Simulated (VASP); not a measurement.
# SnC₆₂: excited state by fixed occupations

SnC₆₂, defect, 63 atoms in the cell. PBE, excited states by fixed occupations; PAW potentials C, Sn_d (PBE set).

Electron moved: highest filled to lowest empty minority-spin level, shared evenly among levels of one energy; Spin moment (muB): 2.

## Input

INCAR.step1:
```
SYSTEM = SnC62
  PREC = Accurate
  ENCUT = 450
  EDIFF = 1E-6
  NELM = 200
  ALGO = Normal
  ISMEAR = 0
  SIGMA = 0.01
  LREAL = Auto
  LASPH = .TRUE.
  LMAXMIX = 4
  LORBIT = 11
  LWAVE = .TRUE.
  LCHARG = .FALSE.
  GGA = PE
  ISYM = 0
  ISPIN = 2
  MAGMOM = 0.0317 0.0317 0.0317 0.0317 0.0317 0.0317 0.0317 0.0317 0.0317 0.0317 0.0317 0.0317 0.0317 0.0317 0.0317 0.0317 0.0317 0.0317 0.0317 0.0317 0.0317 0.0317 0.0317 0.0317 0.0317 0.0317 0.0317 0.0317 0.0317 0.0317 0.0317 0.0317 0.0317 0.0317 0.0317 0.0317 0.0317 0.0317 0.0317 0.0317 0.0317 0.0317 0.0317 0.0317 0.0317 0.0317 0.0317 0.0317 0.0317 0.0317 0.0317 0.0317 0.0317 0.0317 0.0317 0.0317 0.0317 0.0317 0.0317 0.0317 0.0317 0.0317 0.0317
  NBANDS = 155
  IBRION = 2
  NSW = 80
  EDIFFG = -0.01
  NUPDOWN = 2
```

INCAR.step2, as INCAR.step1 but for:
```
- EDIFF = 1E-6
- ALGO = Normal
- ISMEAR = 0
- NBANDS = 155
- IBRION = 2
- NSW = 80
- EDIFFG = -0.01
- NUPDOWN = 2
+ EDIFF = 1E-5
+ ALGO = All
+ ISMEAR = -2
+ NBANDS = 156
+ ISTART = 1
+ LDIAG = .FALSE.
+ FERWE = 132*1 24*0
+ FERDO = 129*1 1*0 2*0.5 24*0
```

INCAR.step3, as INCAR.step2 but for:
```
+ IBRION = 2
+ NSW = 40
+ EDIFFG = -0.03
+ POTIM = 0.2
```

INCAR.step4, as INCAR.step3 but for:
```
- EDIFF = 1E-5
- ALGO = All
- ISMEAR = -2
- LWAVE = .TRUE.
- NBANDS = 156
- ISTART = 1
- LDIAG = .FALSE.
- IBRION = 2
- NSW = 40
- EDIFFG = -0.03
- POTIM = 0.2
- FERWE = 132*1 24*0
- FERDO = 129*1 1*0 2*0.5 24*0
+ EDIFF = 1E-6
+ ALGO = Normal
+ ISMEAR = 0
+ LWAVE = .FALSE.
+ NBANDS = 155
+ NUPDOWN = 2
```

KPOINTS:
```
k-points
0
Gamma
  1 1 1
```

POSCAR.step1:
```
SnC62
1.0
    7.1400000000      0.0000000000      0.0000000000
    0.0000000000      7.1400000000      0.0000000000
    0.0000000000      0.0000000000      7.1400000000
C Sn
62 1
Direct
    0.0015996200      0.2489052700      0.2468172000
    0.1239761900      0.3721869500      0.3749441600
    0.2514834100      0.0009072300      0.2481266300
    0.3739324200      0.1274910800      0.3754460900
    0.2500057700      0.2514790800      0.0034352100
    0.3768159300      0.3751952600      0.1254967600
    0.0008642600     -0.0008581200      0.4985172000
    0.1250734600      0.1236733700      0.6249139200
    0.0001346300      0.2532787600      0.7488080500
    0.1248294300      0.3747698800      0.8756124800
    0.2514660000     -0.0006869500      0.7488496500
    0.3727020900      0.1237027900      0.8757513200
    0.2500639300      0.2485778200      0.4994779200
    0.3750440800      0.3757054300      0.6241689200
   -0.0003507600      0.4974531700     -0.0016125900
    0.1272657100      0.6219353800      0.1245268900
    0.0003070000      0.7494757000      0.2488681300
    0.1249144600      0.8749930500      0.3748849900
    0.2473701500      0.4997935500      0.2488023600
    0.3742328600      0.6253178900      0.3758973800
    0.2512559900      0.7493047400      0.0012941200
    0.3766438800      0.8765919300      0.1269464500
   -0.0002040400      0.4997561200      0.5011555300
    0.1230861000      0.6252933200      0.6242569200
   -0.0005165100      0.7475609000      0.7487527400
    0.1249713000      0.8762443300      0.8763865900
    0.2498875000      0.4997348900      0.7488365800
    0.3755635200      0.6246532500      0.8758485800
    0.2524533400      0.7499546600      0.4979028600
    0.3737943300      0.8729577800      0.6233233800
    0.5018281100      0.0003174500     -0.0021291000
    0.6259154500      0.1267652300      0.1244959700
    0.4990532300      0.2495274800      0.2503986100
    0.6258963200      0.3766557700      0.3766981500
    0.7516602300      0.0019074500      0.2509263100
    0.8728558700      0.1248165800      0.3754396600
    0.7494634100      0.2512762800     -0.0005045000
    0.8737034400      0.3770228300      0.1259327800
    0.5003070800      0.0012979100      0.5014881400
    0.6254776400      0.1215579000      0.6240538000
    0.4993605300      0.2486215700      0.7502782600
    0.6266697500      0.3743208600      0.8734106000
    0.7528403800     -0.0006322700      0.7482731600
    0.8753328800      0.1255961900      0.8740125300
    0.7511070800      0.2493174800      0.4987073500
    0.8752501300      0.3760795100      0.6241122500
    0.5004630600      0.4998690600      0.0039557900
    0.6240076200      0.6269386200      0.1249266900
    0.4998224600      0.7510107400      0.2512520900
    0.6267745300      0.8754603000      0.3741591100
    0.7492469900      0.5007138000      0.2508135900
    0.8769580500      0.6255860400      0.3764848300
    0.7521243300      0.7502308100     -0.0020806100
    0.8733483500      0.8729862700      0.1272291200
    0.4988131500      0.5017252700      0.5008203500
    0.6274023400      0.6264048900      0.6248566200
    0.4997198500      0.7501192800      0.7502454600
    0.6242566600      0.8749543000      0.8772539500
    0.7476160500      0.5003620300      0.7487297600
    0.8752619600      0.6261762700      0.8749193100
    0.7510826100      0.7477733300      0.5015504000
    0.8741552800      0.8758717200      0.6252555300
    0.0588787600      0.0614410900      0.0628088400
```

Commands (each step's output is kept before the next begins):
```
cat potpaw_PBE.64/C/POTCAR potpaw_PBE.64/Sn_d/POTCAR > POTCAR
cp INCAR.step1 INCAR
cp POSCAR.step1 POSCAR
mpirun -np 4 vasp_gam > vasp.out
cp CONTCAR POSCAR
cp INCAR.step2 INCAR
mpirun -np 4 vasp_gam > vasp.out
cp INCAR.step3 INCAR
mpirun -np 4 vasp_gam > vasp.out
cp CONTCAR POSCAR
rm WAVECAR CHG
cp INCAR.step4 INCAR
mpirun -np 4 vasp_gam > vasp.out
```

## Result

- Vertical excitation (eV): 2.40
- Zero-phonon line (eV): 2.18
- Vertical emission (eV): 1.96

Limits: The levels moved can belong to the host crystal rather than to the defect; other total spins weren't compared; the defect repeats every 7.1 Å, so neighbours still act on it.

VASP 6.6.1 took 416 s on 4 cores (AMD EPYC 7R13 (Zen 3)), a shared host.
